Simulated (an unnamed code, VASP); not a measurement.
# Cross-check of Te2W between VASP and the unnamed code, part 2 of 2

One calculation is typed for both programs; each brings its own data sets. How far apart do they land? The cell is taken from a series of runs on this material, whose earlier steps may have relaxed, scaled, displaced or heated it; both programs get it as it stands.

VASP 6.6.1 and the unnamed code.

So far: The structure; VASP: zone-centre phonons, LDA.

## 3. The unnamed code: zone-centre phonons, LDA

Level of this step: the unnamed code beside VASP: Kohn-Sham DFT, plane waves, LDA (unnamed code).

The unnamed code runs on its PAW soft_1 files.

The same cell, functional (in two slightly different forms), mesh and smearing now go to the unnamed code, which takes its cutoff from its data sets.

input.yaml

```yaml
crystal:
  lattice:
    - [3.4143858563, 0.0, 0.0]
    - [-1.7071929281, 3.0752226855, 0.0]
    - [0.0, 0.0, 30.424]
  atoms:
    - { symbol: W, position: [0.0, 0.0, 0.328687878] }
    - { symbol: Te, position: [0.3290487122, 0.6580974243, 0.3885872793] }
    - { symbol: Te, position: [0.6709512878, 0.3419025757, 0.2687884767] }
  periodic: [true, true, false]
kpoints:
  mp_grid: { grid: [15, 15, 1] }
hamiltonian:
  xc: lda
  pseudopotentials: { kind: paw, paw: { folder: soft_1 }, xc_functional: pbe }
scf:
  occupations: { method: methfessel_paxton, width: 0.2 }
output:
  eigenvalues: true
phonons:
  method: dfpt
```

Started as:

```bash
$ dft run input.yaml --threads 4 --pin off --max-ram 16384MiB --backend cpu --events-out ev --progress --plain --runs-dir out
```

Numbers of over 12 decimals in the logs are rounded to 6 here.

What it wrote:

```text
Warning: crystal.symmetry: narrowed to the stabiliser of the run's FFT grids — unitary ops 4 → 2. A phonons.method: dfpt run fills in the rows of the dynamical matrix that it does not solve by its symmetry operations, which is exact only for operations that map its FFT grids onto themselves: filled in by any other, the frequencies could depend on the order in which like atoms are typed, or, by more than the grids' own error, on where the crystal sits among the grids' points. Excluded: 2 operations. The run can therefore solve more perturbations, solve them on more k-points, or both, and cost more. [rest of the remark cut]
Engine: dft, aarch64-unknown-linux-gnu
Pseudopotentials: kind: paw
Pseudopotential: W, paw, valence charge 14, recommended cutoff 420 eV (normal), soft_1/W.paw
Pseudopotential: Te, paw, valence charge 16, recommended cutoff 420 eV (normal), soft_1/Te.paw
Functional definition: SPW92
  exchange = slater_x
  correlation = pw_c
Crystal: 3 atoms, lattice volume = 319.452 Å³
Basis set: ecut = 420 eV, 6167 PW (Γ), exchange–correlation on 48×48×432 points (8 copies of the dense FFT grid, shifted against one another)
Bands: 28, of which v1, the nominal top of the filled ones, is band 23 counted from 1 (22 counted from 0)
Symmetry: 4 space group operations
k-points: 64 of 225 (irreducible under 2 space group operations, time reversal used)
Non-local potential: W, projectors of the file, l = 0: 3, l = 1: 2, l = 2: 2, l = 3: 1
Non-local potential: Te, projectors of the file, l = 0: 2, l = 1: 2, l = 2: 2, l = 3: 1
PAW form: soft (Blöchl's): semilocal exchange-correlation on the pseudo side does not see the compensation charge
PAW frozen core: W, regenerated for the run's functional, and the local potential with it (the file was generated under x = pbe(κ = 0.804, μ = 0.219515), c = pbe(β = 0.066725))
PAW frozen core: Te, regenerated for the run's functional, and the local potential with it (the file was generated under x = pbe(κ = 0.804, μ = 0.219515), c = pbe(β = 0.066725))
PAW one-centre angular grid: W, 590 points (default); XC on 64 Gauss nodes
PAW one-centre angular grid: Te, 590 points (default); XC on 64 Gauss nodes
Initial density: superposition of atomic densities (neutral atoms: chi_scale 0, normalization atom)
Initial wavefunctions: pseudopotential atomic-orbital guess
Functional: x = slater, c = lda
SCF iter   1: F=—  HF=-23785.301933 eV  |F-HF|=—  |Δ(HF+E_count)|=         —  Δρ=1.45e-2  dr2=3.13e0  ethr=3.10e-3  ⟨swp⟩=15.4  Hψ=13985  notcnv=0
preconditioner: auto → LDOS  [metal: Δε(μ)=0.088 eV  Ē_g=7.722 eV  σ=0.200 eV  W_gap=0.35  n_scr=18 (ndim 8)  ℏωp=8.8 eV  f_vac=0.738  D(μ)=0.67/eV (n_scr^D=4)  β→1.0]
SCF iter   2: F=—  HF=-23785.958044 eV  |F-HF|=—  |Δ(HF+E_count)|=   6.56e-1  S|Δr|=    0.00e0  Δρ=2.12e-2  dr2=9.52e0  ethr=3.10e-3  ⟨swp⟩=5.5  Hψ=5435  notcnv=0  defer=2  recentre
SCF iter   3: F=—  HF=-23784.810759 eV  |F-HF|=—  |Δ(HF+E_count)|=    1.15e0  S|Δr|=    0.00e0  Δρ=4.83e-3  dr2=3.24e-1  ethr=3.10e-3  ⟨swp⟩=5.1  Hψ=5335  notcnv=0  defer=4
SCF iter   4: F=—  HF=-23784.762439 eV  |F-HF|=—  |Δ(HF+E_count)|=   4.83e-2  S|Δr|=    0.00e0  Δρ=7.44e-4  dr2=1.41e-3  ethr=7.05e-4  ⟨swp⟩=2.8  Hψ=3132  notcnv=0  defer=4
SCF iter   5: F=—  HF=-23784.761689 eV  |F-HF|=—  |Δ(HF+E_count)|=   7.51e-4  S|Δr|=    0.00e0  Δρ=1.84e-4  dr2=6.64e-5  ethr=3.06e-6  ⟨swp⟩=4.4  Hψ=4709  notcnv=0  defer=4
SCF iter   6: F=—  HF=-23784.761695 eV  |F-HF|=—  |Δ(HF+E_count)|=   6.58e-6  S|Δr|=    0.00e0  Δρ=4.03e-5  dr2=2.78e-6  ethr=1.44e-7  ⟨swp⟩=3.7  Hψ=4087  notcnv=0  defer=4
SCF iter   7: F=—  HF=-23784.761779 eV  |F-HF|=—  |Δ(HF+E_count)|=   8.32e-5  S|Δr|=    0.00e0  Δρ=7.82e-6  dr2=2.19e-7  ethr=6.03e-9  ⟨swp⟩=3.8  Hψ=4234  notcnv=0  defer=4
SCF iter   8: F=—  HF=-23784.761779 eV  |F-HF|=—  |Δ(HF+E_count)|=   1.21e-7  S|Δr|=    0.00e0  Δρ=2.06e-6  dr2=1.35e-8  ethr=4.76e-10  ⟨swp⟩=3.3  Hψ=3999  notcnv=0  defer=4
SCF iter   9: F=—  HF=-23784.761779 eV  |F-HF|=—  |Δ(HF+E_count)|=   3.59e-8  S|Δr|=    0.00e0  Δρ=5.55e-7  dr2=7.48e-10  ethr=2.94e-11  ⟨swp⟩=3.8  Hψ=4449  notcnv=0  defer=4
SCF iter  10: F=—  HF=-23784.761779 eV  |F-HF|=—  |Δ(HF+E_count)|=   5.56e-9  S|Δr|=    0.00e0  Δρ=1.34e-7  dr2=1.22e-10  ethr=1.63e-12  ⟨swp⟩=3.5  Hψ=3962  notcnv=0  defer=4
SCF iter  11: F=-23784.761779 eV  HF=-23784.761779 eV  |F-HF|=1.16e-10  |Δ(HF+E_count)|=   1.65e-9  S|Δr|=    0.00e0  Δρ=2.54e-8  dr2=1.88e-12  ethr=1.00e-12  ⟨swp⟩=16.7  Hψ=16381  notcnv=0
SCF 1 converged in 11 iterations: F = -23784.761779 eV  dr2 = 1.88e-12
  greatest PAW one-centre occupation: 0.999 electrons in one spin orbital (limit 2), on the W atom at site 0 (counted from 0), in its partial waves of l = 0
DFPT response loops at Γ: preconditioner auto → none (partly filled bands, converged f_vac=0.743); β = 0.50; Broyden in place of MSR1
SCF converged after 11 iterations
Stability not checked: this state was not tested for a lower state beside it, because cold or Methfessel-Paxton smearing, or corrected tetrahedra, fill the levels in a way that the test cannot read (fill_not_monotonic; see scf.lower_state_search)
Free energy (F): -23784.761779 eV
Harris-Foulkes:  -23784.761779 eV  (|F-HF|=1.16e-10)
Internal energy: -23784.763510 eV  (E = F + TS)
E sigma→0 (E₀):  -23784.762212 eV
Entropy (-TS):   0.001732 eV (0.577 meV/atom)
Fermi energy:    -4.232021 eV
Step filling:    the computed levels leave a gap of 0.0146 eV = 0.1 smearing widths at the electron count; against every level under it full and every level over it empty, smearing changes F+E_penalty+E_count by +0.675 meV and its σ→0 estimate by +0.242 meV
--- Per-component energies (eV) ---
  E_band       = -1417.751225
  E_kinetic    = 772.172575
  E_local      = -108664.926281  (includes V_loc(G=0)·N_el)
  E_nonlocal   = 125.152822
  E_hartree    = 53876.982925
  E_xc         = -510.070328
  E_vxc        = -437.042681  (∫ρ·V_xc dr)
  E_paw        = -17363.952199  (= ΣΔE_a)
  E_vpaw       = -967.073766  (= ΣTr[D̂ρ^β])
  E_aug_tail   = 0.000287  (compensation charges beyond the density's cutoff)
  E_ewald      = 47978.236156
  E_core_change = 1.640534  (= ΣΔE_core)
  E_smearing   = 0.001732  (= −TS)
  E_closure    = 0.000000  (closes the sum)
  Σ components = -23784.761779   (vs F -23784.761779, Δ=0.00e0)
--- Band table (eV; the first three rows and the last of 64) ---
  k-point 0: bands = [... 19 lower, -6.8953, -5.6469, -5.2016, -4.8555, -3.2811, -2.8542, -0.9051 (-0.9059°), -0.5425, ... 1 higher]
  k-point 1: bands = [... 19 lower, -6.8630, -5.6757, -5.3979, -4.9625, -3.4739, -2.7877, -1.0625 (-1.0625°), -0.7637, ... 1 higher]
  k-point 2: bands = [... 19 lower, -6.7448, -6.1196, -5.5996, -5.1879, -3.7325, -2.6894, -1.8381, -0.6325, ... 1 higher]
  k-point 63: bands = [... 19 lower, -8.0882, -7.8412, -6.9918, -4.5787, -4.1460, -2.8670, -2.6162, -0.7512, ... 1 higher]
  ° read free of the cell's end (the report's vacuum.weakly_bound_levels)
--- Phonons (Γ-DFPT): 9 representative perturbations + reference, on 64 of 225 k-points (Σ response iterations 36) ---
  ASR residual: 5.296e-5 → 0.000e0 eV/Å²; symmetrization residual: 5.240e-5 eV/Å²
  The last average, over the group as it would stand without the narrowing to the FFT grids, took up to 7.630e-6 eV/Å² of the zone centre's force constants
  ASR residual per site (eV/Å²): 5.30e-5 4.08e-5 2.35e-5
  Γ frequencies (cm⁻¹): 0.00 0.00 0.00 117.96 119.67 145.50 153.53 166.91 218.38
  non-analytic LO–TO correction: not included (Born effective charges unavailable; polar crystals: no LO–TO splitting at Γ)
```

Elapsed: 2.3 min, on 4 threads of Arm Neoverse V2, shared host; peak memory 1.9 GiB.

The column dr2 measures how far the density is from self-consistency, as an energy; F and HF (Harris–Foulkes) agree once it is small.

## 4. Differences

Known differences besides the potentials themselves: the unnamed code cuts the interaction across the vacuum, VASP repeats the sheet without a dipole correction; the data sets hold 46 valence electrons in the unnamed code (on its PAW soft_1 files) and 18 in VASP; the cutoff is 420 eV in the unnamed code and 600 eV in VASP; VASP's log shows a relativistic correction to its local exchange, the unnamed code's none. Total energies have different zeros and are not compared.

Both answers:

```csv
quantity,unnamed code,VASP,difference
optical mode 1 (cm⁻¹),118.0,117.9,+0.07 %
optical mode 2 (cm⁻¹),119.7,119.6,+0.02 %
optical mode 3 (cm⁻¹),145.5,144.5,+0.69 %
optical mode 4 (cm⁻¹),153.5,152.6,+0.60 %
optical mode 5 (cm⁻¹),166.9,168.1,-0.73 %
optical mode 6 (cm⁻¹),218.4,217.8,+0.27 %
```

Modes are paired by rising frequency, not by their patterns, so a pair may set unlike modes beside each other; they are those without the splitting of longitudinal modes. Where the cell holds vacuum, a pressure given here is an average over it and none of the material.

## 5. What came out

| Property | Result |
| --- | --- |
| r.m.s. difference of the optical zone-centre modes, each program's sorted by frequency (zone-centre phonons, LDA) | 0.79 cm⁻¹ |
| difference in optical mode 5 (zone-centre phonons, LDA) | -0.7 % |

The r.m.s. difference of the optical zone-centre modes, each program's sorted by frequency is 0.79 cm⁻¹ (zone-centre phonons, LDA). The data sets hold unlike numbers of valence electrons (46 in the unnamed code and 18 in VASP), so part of the differences may come from the potentials. Among the rows given in per cent, the largest difference of the zone-centre phonons, LDA pair is in optical mode 5, -0.7 %. Such differences can come from data sets, numerical settings and the points named under the comparisons, not from the functional's error against experiment.

[Lines on the potential files, build, host, timing and source positions are cut from VASP's logs without a mark.]

[Logs are printed without paths, hosts, clocks, repeated set-up lines and the standing remarks that a program may print on its own settings, such as how far it seeks lower states.]

[Hosts, paths, dates, database ids (printed as entryN), source tags and the programs' standing remarks are cut or masked in the printed files.]

[VASP runs that did not converge can be left out without a line of their own.]
